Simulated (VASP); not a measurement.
All values below come from revTPSS meta-GGA, VASP's PBE PAW potentials (set 64) (plane waves; VASP).

The input files of a VASP run:

File KPOINTS:
```
Automatic mesh
0
Gamma
11 11 11
0 0 0
```

INCAR:
```
SYSTEM = LiH
PREC = Accurate
ENCUT = 520
EDIFF = 1E-7
NELM = 100
ALGO = Normal
LREAL = .FALSE.
LASPH = .TRUE.
ISMEAR = 0
SIGMA = 0.05
METAGGA = RTPSS
LMIXTAU = .TRUE.
LWAVE = .FALSE.
LCHARG = .FALSE.
ISIF = 2
```

File POSCAR:
```
LiH
1
    0.0000000000     1.9880996337     1.9880996337
    1.9880996337     0.0000000000     1.9880996337
    1.9880996337     1.9880996337     0.0000000000
Li H
1 1
Direct
  0.0000000000   0.0000000000   0.0000000000
  0.5000000000   0.5000000000   0.5000000000
```

POTCAR, in this order: Li_sv H (PBE.64 set). Program: vasp_std.

Output of the run:

### OSZICAR
```
       N       E                     dE             d eps       ncg     rms          rms(c)
DAV:   1     0.139071338457E+02    0.13907E+02   -0.13566E+06   672   0.486E+06
DAV:   2    -0.232336335744E+03   -0.24624E+03   -0.22460E+03  1308   0.146E+02
DAV:   3    -0.194617206503E+03    0.37719E+02   -0.27515E+03  1314   0.284E+02
DAV:   4    -0.142038237047E+03    0.52579E+02   -0.15991E+03  1242   0.151E+02
DAV:   5    -0.180383611924E+03   -0.38345E+02   -0.18489E+03  1242   0.116E+02    0.225E+00
DAV:   6    -0.592124753811E+01    0.17446E+03   -0.13572E+02   732   0.473E+01    0.208E+00
DAV:   7    -0.629370428368E+01   -0.37246E+00   -0.17540E-01   978   0.339E+00    0.203E+00
DAV:   8    -0.550525421300E+01    0.78845E+00   -0.44424E-01   924   0.471E+00    0.187E+00
DAV:   9    -0.846633437054E+01   -0.29611E+01   -0.23230E+00  1020   0.144E+01    0.106E+00
DAV:  10    -0.832034723809E+01    0.14599E+00   -0.37594E-02   810   0.269E+00    0.100E+00
DAV:  11    -0.809707454209E+01    0.22327E+00   -0.99339E-02   816   0.319E+00    0.896E-01
DAV:  12    -0.795549863417E+01    0.14158E+00   -0.41339E-02   762   0.220E+00    0.864E-01
DAV:  13    -0.763129378139E+01    0.32420E+00   -0.30365E-01   678   0.497E+00    0.628E-01
DAV:  14    -0.807190557066E+01   -0.44061E+00   -0.85641E-01   702   0.834E+00    0.854E-01
DAV:  15    -0.744205253764E+01    0.62985E+00   -0.35442E-01   696   0.771E+00    0.572E-01
DAV:  16    -0.747153509688E+01   -0.29483E-01   -0.86744E-03   858   0.121E+00    0.562E-01
DAV:  17    -0.742784490065E+01    0.43690E-01   -0.81481E-03   672   0.123E+00    0.511E-01
DAV:  18    -0.737923497714E+01    0.48610E-01   -0.60977E-01   708   0.763E+00    0.496E-01
DAV:  19    -0.733187388558E+01    0.47361E-01   -0.36203E-02   804   0.267E+00    0.546E-01
DAV:  20    -0.733017255272E+01    0.17013E-02   -0.47530E-04   732   0.279E-01    0.527E-01
DAV:  21    -0.732105865575E+01    0.91139E-02   -0.48681E-03   672   0.112E+00    0.259E-01
DAV:  22    -0.733563341949E+01   -0.14575E-01   -0.84599E-02   684   0.248E+00    0.273E-01
DAV:  23    -0.731194604772E+01    0.23687E-01   -0.56940E-02   672   0.267E+00    0.109E-01
DAV:  24    -0.731380662127E+01   -0.18606E-02   -0.48890E-03   684   0.828E-01    0.152E-01
DAV:  25    -0.731894924194E+01   -0.51426E-02   -0.85421E-03   732   0.792E-01    0.230E-01
DAV:  26    -0.732797932415E+01   -0.90301E-02   -0.41609E-03   696   0.801E-01    0.218E-01
DAV:  27    -0.731432941077E+01    0.13650E-01   -0.19717E-02   672   0.152E+00    0.877E-02
DAV:  28    -0.731614742932E+01   -0.18180E-02   -0.88080E-04   720   0.462E-01    0.920E-02
DAV:  29    -0.731754107482E+01   -0.13936E-02   -0.23256E-04   684   0.282E-01    0.763E-02
DAV:  30    -0.731966741061E+01   -0.21263E-02   -0.17695E-03   690   0.713E-01    0.578E-02
DAV:  31    -0.731960757905E+01    0.59832E-04   -0.79057E-05   678   0.105E-01    0.413E-02
DAV:  32    -0.731985424948E+01   -0.24667E-03   -0.10929E-04   732   0.202E-01    0.205E-02
DAV:  33    -0.731989503770E+01   -0.40788E-04   -0.15107E-05   882   0.696E-02    0.107E-02
DAV:  34    -0.731990797798E+01   -0.12940E-04   -0.79256E-06   726   0.338E-02    0.106E-02
DAV:  35    -0.731989303430E+01    0.14944E-04   -0.41149E-06   696   0.305E-02    0.119E-02
DAV:  36    -0.731992720098E+01   -0.34167E-04   -0.22117E-05   708   0.650E-02    0.120E-02
DAV:  37    -0.731992816750E+01   -0.96652E-06   -0.42092E-07   870   0.991E-03    0.106E-02
DAV:  38    -0.731994304275E+01   -0.14875E-04   -0.42465E-06   738   0.362E-02    0.809E-03
DAV:  39    -0.731995156160E+01   -0.85189E-05   -0.20363E-06   822   0.265E-02    0.591E-03
DAV:  40    -0.731995520707E+01   -0.36455E-05   -0.60194E-07   786   0.149E-02    0.435E-03
DAV:  41    -0.731995727835E+01   -0.20713E-05   -0.25778E-07   864   0.975E-03    0.340E-03
DAV:  42    -0.731995919720E+01   -0.19188E-05   -0.27494E-07   774   0.961E-03    0.261E-03
DAV:  43    -0.731996111343E+01   -0.19162E-05   -0.42299E-07   756   0.117E-02    0.182E-03
DAV:  44    -0.731996247992E+01   -0.13665E-05   -0.33731E-07   816   0.105E-02    0.107E-03
DAV:  45    -0.731996312667E+01   -0.64674E-06   -0.13332E-07   846   0.678E-03    0.503E-04
DAV:  46    -0.731996337003E+01   -0.24336E-06   -0.29257E-08   456   0.327E-03    0.174E-04
DAV:  47    -0.731996340263E+01   -0.32601E-07   -0.42762E-09   336   0.971E-04
   1 F= -.73199634E+01 E0= -.73199634E+01  d E =-.294183E-27
```

### OUTCAR
```
------------------------ aborting loop because EDIFF is reached ----------------------------------------
  FORCE on cell =-STRESS in cart. coord.  units (eV):
  Direction    XX          YY          ZZ          XY          YZ          ZX
  --------------------------------------------------------------------------------------
  Total       -0.1184770     -0.1184770     -0.1184770      0.0000000      0.0000000     -0.0000000
  in kB      -12.0781457    -12.0781457    -12.0781457      0.0000000      0.0000000     -0.0000000
  external PRESSURE =     -12.0781457 kB  Pullay stress =       0.0000000 kB
  volume of cell :       15.72
      direct lattice vectors                 reciprocal lattice vectors
     0.000000000  1.988099634  1.988099634    -0.251496450  0.251496450  0.251496450
     1.988099634  0.000000000  1.988099634     0.251496450 -0.251496450  0.251496450
     1.988099634  1.988099634  0.000000000     0.251496450  0.251496450 -0.251496450
  FREE ENERGIE OF THE ION-ELECTRON SYSTEM (eV)
  ---------------------------------------------------
  free  energy   TOTEN  =        -7.3199634026 eV

  energy  without entropy=       -7.3199634026  energy(sigma->0) =       -7.31996340
```
(Selected blocks of OUTCAR.)

**OUTCAR**
```
 val. band max:       -0.3150175687   @ k =  -0.4545   0.4545   0.0000

 cond. band min:       3.5574857085   @ k =  -0.4545   0.4545   0.0000


 Fermi energy:         0.0561847805

 k-point     1 :       0.0000    0.0000    0.0000
  band No.  band energies     occupation
      1     -45.5323      2.00000
      2      -5.8439      2.00000
      3      17.5653      0.00000
      4      18.9868      0.00000
      5      18.9868      0.00000
      6      18.9868      0.00000

 k-point     2 :       0.0909    0.0000    0.0000
  band No.  band energies     occupation
      1     -45.5297      2.00000
      2      -5.6907      2.00000
      3      16.0583      0.00000
      4      18.1955      0.00000
      5      18.6309      0.00000
      6      18.6309      0.00000

 k-point     3 :       0.1818    0.0000    0.0000
  band No.  band energies     occupation
      1     -45.5198      2.00000
      2      -5.2362      2.00000
      3      12.8618      0.00000
      4      16.9905      0.00000
      5      18.0142      0.00000
      6      18.0142      0.00000

 k-point     4 :       0.2727    0.0000    0.0000
  band No.  band energies     occupation
      1     -45.5065      2.00000
      2      -4.5242      2.00000
      3       9.7124      0.00000
      4      15.8937      0.00000
      5      17.5778      0.00000
      6      17.5778      0.00000

 k-point     5 :       0.3636    0.0000    0.0000
  band No.  band energies     occupation
      1     -45.4944      2.00000
      2      -3.6794      2.00000
      3       7.1607      0.00000
      4      15.0886      0.00000
      5      17.4288      0.00000
      6      17.4288      0.00000

 k-point     6 :       0.4545    0.0000    0.0000
  band No.  band energies     occupation
      1     -45.4873      2.00000
      2      -3.0194      2.00000
      3       5.6308      0.00000
      4      14.6675      0.00000
      5      17.4769      0.00000
      6      17.4769      0.00000
...
```

The compound is LiH in the rock salt structure. This cell is one point of a volume scan, at 1.03 of the reference volume.
